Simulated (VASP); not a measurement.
Here is the system:

```
CELL_PARAMETERS angstrom
      0.00000     2.88000     2.88000
      3.00000     0.00000     2.88000
      3.00000     2.88000     0.00000
ATOMIC_POSITIONS crystal
  Li 0.25000 0.25000 0.25000
  Li 0.75000 0.75000 0.75000
  Se 0.00000 0.00000 0.00000
```

Calculation: PBE GGA, VASP's PBE PAW potentials (set 64) (plane waves; VASP). Numerical set-up: 600 eV cut-off, 6×6×6 Γ-centred mesh, Gaussian smearing of 0.050 eV, potentials Li_sv Se.

Q: Give the stress tensor in GPa (positive for a compressed cell).

A: 
```
1.85  0.00  0.00
0.00  4.03  0.00
0.00  0.00  4.03
```
The pressure is its mean diagonal, 3.30 GPa.

The compound is Li2Se in the antifluorite structure. This cell was strained or had an atom moved on purpose.
